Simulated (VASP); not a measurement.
# La3Hg (Pm-3m) in VASP: single point with r2SCAN

Aim: the single point of La3Hg with r2SCAN.

Program: VASP 6.6.1. These are calculated values, not measurements. Logs are shortened: lines on timing, memory, paths and dates and some standing lists are left out, and cuts for length are marked.

**1. The cell of the first run**

It takes space group Pm-3m (No. 221, cubic). Conventional cell: a = 5.087 Å, b = 5.087 Å, c = 5.087 Å, α = 90.00°, β = 90.00°, γ = 90.00°. Within 4.7 Å of Hg (site symmetry m-3m) lie 12 La at 3.60 Å. Within 4.7 Å of La (site symmetry 4/mmm) lie 4 Hg at 3.60 Å and 8 La at 3.60 Å.

**2. Single point, r2SCAN**

POSCAR

```
La3Hg
1.0
    5.0872720000      0.0000000000      0.0000000000
    0.0000000000      5.0872720000      0.0000000000
    0.0000000000      0.0000000000      5.0872720000
Hg La
1 3
Direct
    0.0000000000      0.0000000000      0.0000000000
    0.0000000000      0.5000000000      0.5000000000
    0.5000000000      0.0000000000      0.5000000000
    0.5000000000      0.5000000000      0.0000000000
```

INCAR.step1

```
SYSTEM = La3Hg
PREC     = Accurate       ! precision mode
ENCUT    = 550            ! plane-wave cutoff, eV
ISMEAR   = -1             ! smearing method
SIGMA    = 0.1296         ! smearing width, eV
LREAL    = .False.        ! projectors in reciprocal space
LASPH    = .True.         ! aspherical terms in the spheres
NELM     = 200            ! most SCF steps
NBANDS   = 30             ! bands
GGA      = PE             ! functional
ALGO     = Normal         ! electronic algorithm
EDIFF    = 1E-5           ! SCF threshold, eV
LWAVE    = .True.         ! write WAVECAR
LCHARG   = .False.        ! write CHGCAR
GGA_COMPAT= .False.      
LMAXMIX  = 6              ! l up to which the mixer works
```

INCAR.step2

```
SYSTEM = La3Hg
PREC     = Accurate       ! precision mode
ENCUT    = 550            ! plane-wave cutoff, eV
EDIFF    = 1E-6           ! SCF threshold, eV
ISMEAR   = -1             ! smearing method
SIGMA    = 0.1296         ! smearing width, eV
LREAL    = .False.        ! projectors in reciprocal space
LASPH    = .True.         ! aspherical terms in the spheres
NELM     = 200            ! most SCF steps
ALGO     = Normal         ! electronic algorithm
ISIF     = 2              ! what is computed and relaxed
LWAVE    = .False.        ! write WAVECAR
LCHARG   = .True.         ! write CHGCAR
METAGGA  = R2SCAN         ! meta-GGA
LMIXTAU  = .True.       
LELF     = .True.         ! ELF
LVHAR    = .True.       
NBANDS   = 30             ! bands
ISTART   = 1            
GGA_COMPAT= .False.      
LMAXMIX  = 6              ! l up to which the mixer works
```

KPOINTS

```
Automatic mesh
0
Gamma
  7 7 7
  0 0 0
```

Potentials or basis: VASP PAW PBE potentials, release 64 (Hg, La).

Run with:

```sh
> cat potpaw_PBE.64/Hg/POTCAR potpaw_PBE.64/La/POTCAR > POTCAR
> cp INCAR.step1 INCAR
> mpirun -np 1 vasp_std > vasp.out
> cp INCAR.step2 INCAR
> mpirun -np 1 vasp_std > vasp.out
```

OUTCAR:

```text
SYSTEM = La3Hg
   PREC = Accurate
   ENCUT = 550
   EDIFF = 1E-6
   ISMEAR = -1
   LREAL = .False.
   LASPH = .True.
   NELM = 200
   ISIF = 2
   METAGGA = R2SCAN
   ISTART = 1

 ion  position               nearest neighbor table
   1  0.000  0.000  0.000-   2 3.60   3 3.60   4 3.60   2 3.60   3 3.60   2 3.60   4 3.60   2 3.60
                             3 3.60   4 3.60   3 3.60   4 3.60
   2  0.000  0.500  0.500-   1 3.60   3 3.60   4 3.60   1 3.60   4 3.60   1 3.60   3 3.60   1 3.60
                             3 3.60   4 3.60   4 3.60   3 3.60
   3  0.500  0.000  0.500-   1 3.60   2 3.60   4 3.60   1 3.60   4 3.60   2 3.60   4 3.60   4 3.60
                             1 3.60   2 3.60   1 3.60   2 3.60
   4  0.500  0.500  0.000-   1 3.60   2 3.60   3 3.60   2 3.60   3 3.60   1 3.60   3 3.60   3 3.60
                             1 3.60   2 3.60   2 3.60   1 3.60

  LATTYP: Found a simple cubic cell.
 ALAT       =     5.0872720000

  Lattice vectors:

 A1 = (   5.0872720000,   0.0000000000,   0.0000000000)
 A2 = (   0.0000000000,   5.0872720000,   0.0000000000)
 A3 = (   0.0000000000,   0.0000000000,   5.0872720000)

Analysis of symmetry for initial positions (statically):
=====================================================================
 Subroutine PRICEL returns:
 Original cell was already a primitive cell.

 Routine SETGRP: Setting up the symmetry group for a
 simple cubic supercell.

 Subroutine GETGRP returns: Found 48 space group operations
 (whereof 48 operations were pure point group operations)
 out of a pool of 48 trial point group operations.

The static configuration has the point symmetry O_h .

Analysis of symmetry for dynamics (positions and initial velocities):
=====================================================================
 Subroutine PRICEL returns:
 Original cell was already a primitive cell.

 Routine SETGRP: Setting up the symmetry group for a
 simple cubic supercell.

 Subroutine GETGRP returns: Found 48 space group operations
 (whereof 48 operations were pure point group operations)
 out of a pool of 48 trial point group operations.

The dynamic configuration has the point symmetry O_h .

 Subroutine INISYM returns: Found 48 space group operations
 (whereof 48 operations are pure point group operations),
 and found     1 'primitive' translations

----------------------------------------------------------------------------------------

                                     Primitive cell

  volume of cell :     131.6603

  direct lattice vectors                    reciprocal lattice vectors
     5.087272000  0.000000000  0.000000000     0.196569006  0.000000000  0.000000000
     0.000000000  5.087272000  0.000000000     0.000000000  0.196569006  0.000000000
     0.000000000  0.000000000  5.087272000     0.000000000  0.000000000  0.196569006

  length of vectors
     5.087272000  5.087272000  5.087272000     0.196569006  0.196569006  0.196569006

  position of ions in fractional coordinates (direct lattice)
     0.000000000  0.000000000  0.000000000
     0.000000000  0.500000000  0.500000000
     0.500000000  0.000000000  0.500000000
     0.500000000  0.500000000  0.000000000

  ion indices of the primitive-cell ions
   primitive index   ion index
                 1           1
                 2           2
                 3           3
                 4           4

----------------------------------------------------------------------------------------

 KPOINTS: Automatic mesh

Automatic generation of k-mesh.
 Grid dimensions read from file:
 generate k-points for:    7    7    7

 Generating k-lattice:

  Cartesian coordinates                     Fractional coordinates (reciprocal lattice)
     0.028081287  0.000000000  0.000000000     0.142857143  0.000000000  0.000000000
     0.000000000  0.028081287  0.000000000     0.000000000  0.142857143  0.000000000
     0.000000000  0.000000000  0.028081287     0.000000000  0.000000000  0.142857143

  Length of vectors
     0.028081287  0.028081287  0.028081287

  Shift w.r.t. Gamma in fractional coordinates (k-lattice)
     0.000000000  0.000000000  0.000000000

 Subroutine IBZKPT returns following result:
 ===========================================

 Found     20 irreducible k-points:

 Following reciprocal coordinates:
            Coordinates               Weight
  0.000000  0.000000  0.000000      1.000000
  0.142857  0.000000  0.000000      6.000000
  0.285714  0.000000  0.000000      6.000000
  0.428571  0.000000  0.000000      6.000000
  0.142857  0.142857  0.000000     12.000000
  0.285714  0.142857  0.000000     24.000000
[... 12 lines left out ...]
  0.428571  0.428571  0.285714     24.000000
  0.428571  0.428571  0.428571      8.000000
   k-points           NKPTS =     20   k-points in BZ     NKDIM =     20   number of bands    NBANDS=     30
   number of dos      NEDOS =    301   number of ions     NIONS =      4
   total plane-waves  NPLWV =  64000
   dimension x,y,z NGX =    40 NGY =   40 NGZ =   40
   dimension x,y,z NGXF=    80 NGYF=   80 NGZF=   80
   ions per type =               1   3
   NGX,Y,Z   is equivalent  to a cutoff of  13.07, 13.07, 13.07 a.u.
   NGXF,Y,Z  is equivalent  to a cutoff of  26.14, 26.14, 26.14 a.u.
 SYSTEM =  La3Hg
   PREC   = accura    normal or accurate (medium, high low for compatibility)
   ISTART =      1    job   : 0-new  1-cont  2-samecut
   ICHARG =      0    charge: 1-file 2-atom 10-const
   ISPIN  =      1    spin polarized calculation?
   LNONCOLLINEAR =      F non collinear calculations
   LSORBIT =      F    spin-orbit coupling
   LASPH  =      T    aspherical Exc in radial PAW
   ENCUT  =  550.0 eV  40.42 Ry    6.36 a.u.   9.73  9.73  9.73*2*pi/ulx,y,z
   NELM   =    200;   NELMIN=  2; NELMDL=  0     # of ELM steps
   EDIFF  = 0.1E-05   stopping-criterion for ELM
   LREAL  =      F    real-space projection
   EDIFFG = 0.1E-04   stopping-criterion for IOM
   NSW    =      0    number of steps for IOM
   IBRION =     -1    ionic relax: 0-MD 1-quasi-New 2-CG
   NFREE  =      0    steps in history (QN), initial steepest desc. (CG)
   ISIF   =      2    stress and relaxation
   ISYM   =      2    0-nonsym 1-usesym 2-fastsym
   POTIM  = 0.5000    time-step for ionic-motion
   TEBEG  =    0.0;   TEEND  =   0.0 temperature during run
   PSTRESS=    0.0 pullay stress
   NELECT =      45.0000    total number of electrons
   NUPDOWN=      -1.0000    fix difference up-down
   EMIN   =  10.00;   EMAX   =-10.00  energy-range for DOS
   EFERMI =   0.00;   METHOD = LEGACY
   ISMEAR =    -1;   SIGMA  =   0.13  broadening in eV -4-tet -1-fermi 0-gaus
   EFERMI_NEDOS =   21; number of points for ismear=-14 and -15
   IALGO  =     38    algorithm
   IMIX   =      4    mixing-type and parameters
     AMIX     =   0.40;   BMIX     =  1.00
     AMIX_MAG =   1.60;   BMIX_MAG =  1.00
  volume/ion in A,a.u.               =      32.92       222.12
  Fermi-wavevector in a.u.,A,eV,Ry     =   1.144618  2.163015 17.825689  1.310151
  Thomas-Fermi vector in A             =   2.281310
   LORBIT       =      0    0 simple, 1 ext, 2 COOP (PROOUT), +10 PAW based schemes
   METAGGA = R2SCAN    functional components
   LHFCALC =     F    Hartree Fock is set to
   AEXX    =    0.0000 exact exchange contribution
   IVDW    =     0    specifies the selected vdW correction
   LEPSILON=     F    determine dielectric tensor
   LRPA    =     F    only Hartree local field effects (RPA)
 non-spin polarized calculation
  energy-cutoff  :      550.00
  volume of cell :      131.66
 maximum number of plane-waves:      3887
 NGX is ok and might be reduce to    40
   NGX = 19   NGY = 19   NGZ = 19

 number of electron      45.0000001 magnetization

 Free energy of the ion-electron system (eV)
  ---------------------------------------------------
  ext. energy  EPLUGINS =         0.00000000
  ---------------------------------------------------
  free energy    TOTEN  =      -139.68228523 eV

  energy without entropy =     -139.38693727  energy(sigma->0) =     -139.53461125

 E-fermi :   7.2631     XC(G=0): -10.5666

 val. band max:        7.2054901323   @ k =   0.4286   0.4286   0.2857
 cond. band min:       7.2664299765   @ k =   0.2857   0.2857   0.1429
 fundamental gap:      0.0609398442
 Fermi energy:         7.2630934468

 k-point     1 :       0.0000    0.0000    0.0000
  band No.  band energies     occupation
      1     -26.9193      2.00000
      2     -26.5930      2.00000
      3     -26.5930      2.00000
      4     -10.7303      2.00000
      5     -10.7303      2.00000
      6     -10.7303      2.00000
[... 22 lines left out ...]
     29       9.3184      0.00000
     30       9.3184      0.00000

 k-point     2 :       0.1429    0.0000    0.0000
  band No.  band energies     occupation
      1     -26.9053      2.00000
      2     -26.6076      2.00000
      3     -26.5927      2.00000
      4     -10.6970      2.00000
      5     -10.6970      2.00000
      6     -10.6806      2.00000
[... 22 lines left out ...]
     29       9.2431      0.00000
     30       9.3235      0.00000

 k-point     3 :       0.2857    0.0000    0.0000
  band No.  band energies     occupation
      1     -26.8673      2.00000
      2     -26.6468      2.00000
      3     -26.5921      2.00000
      4     -10.6098      2.00000
      5     -10.6098      2.00000
      6     -10.5356      2.00000
[... 22 lines left out ...]
     29       8.9943      0.00000
     30       9.2856      0.00000

 k-point     4 :       0.4286    0.0000    0.0000
  band No.  band energies     occupation
      1     -26.8218      2.00000
      2     -26.6934      2.00000
      3     -26.5917      2.00000
      4     -10.5184      2.00000
      5     -10.5184      2.00000
      6     -10.3111      2.00000
[... 484 lines left out ...]
     29       9.1750      0.00000
     30       9.2626      0.00000

 k-point    19 :       0.4286    0.4286    0.2857
  band No.  band energies     occupation
      1     -26.7249      2.00000
      2     -26.6948      2.00000
      3     -26.6814      2.00000
      4     -11.0587      2.00000
      5     -10.5857      2.00000
      6     -10.4705      2.00000
[... 22 lines left out ...]
     29       9.0091      0.00000
     30       9.2541      0.00000

 k-point    20 :       0.4286    0.4286    0.4286
  band No.  band energies     occupation
      1     -26.7106      2.00000
      2     -26.6942      2.00000
      3     -26.6942      2.00000
      4     -11.1826      2.00000
      5     -10.5834      2.00000
      6     -10.5735      2.00000
[... 22 lines left out ...]
     29       9.0053      0.00000
     30       9.1625      0.00000

------------------------ aborting loop because EDIFF is reached ----------------------------------------

  FORCE on cell =-STRESS in cart. coord.  units (eV):
  Direction    XX          YY          ZZ          XY          YZ          ZX
  --------------------------------------------------------------------------------------
  -------------------------------------------------------------------------------------
  Total       -1.1086750     -1.1086750     -1.1086750      0.0000000      0.0000000     -0.0000000
  in kB      -13.4914911    -13.4914911    -13.4914911      0.0000000      0.0000000     -0.0000000
  external PRESSURE =     -13.4914911 kB  Pullay stress =       0.0000000 kB

 VOLUME and BASIS-vectors are now :
 -----------------------------------------------------------------------------
  energy-cutoff  :      550.00
  volume of cell :      131.66
      direct lattice vectors                 reciprocal lattice vectors
     5.087272000  0.000000000  0.000000000     0.196569006  0.000000000  0.000000000
     0.000000000  5.087272000  0.000000000     0.000000000  0.196569006  0.000000000
     0.000000000  0.000000000  5.087272000     0.000000000  0.000000000  0.196569006

 POSITION                                       TOTAL-FORCE (eV/Angst)
 -----------------------------------------------------------------------------------
      0.00000      0.00000      0.00000         0.000000      0.000000      0.000000
      0.00000      2.54364      2.54364         0.000000      0.000000      0.000000
      2.54364      0.00000      2.54364         0.000000      0.000000      0.000000
      2.54364      2.54364      0.00000         0.000000      0.000000      0.000000
 -----------------------------------------------------------------------------------
    total drift:                                0.000000      0.000000     -0.000000

  FREE ENERGIE OF THE ION-ELECTRON SYSTEM (eV)
  ---------------------------------------------------
  free  energy   TOTEN  =      -139.6822852347 eV

  energy  without entropy=     -139.3869372670  energy(sigma->0) =     -139.53461125
```

Wall time 7.3 min (1 thread of Intel Xeon 8481C, shared host); peak memory 0.32 GiB.

What came out:

* Free energy: -139.6823 eV
* Pressure: -1.3 GPa
* Band gap on the k mesh: zero (an odd number of electrons rules out a gap without spin polarisation)

Levels at points of the mesh, in eV from the Fermi level:
```
           k point  band 20  band 21  band 22  band 23  band 24  band 25
(0.00, 0.00, 0.00)    -0.68    -0.68    -0.68    -0.34    -0.34     1.37
```

Caveat: the PAW data sets were made with another functional, which shifts forces and pressure a little; spin-orbit coupling is left out, which moves the levels of the heavy elements.

The gap in the log of VASP goes by the Fermi energy; the results here count the filled bands.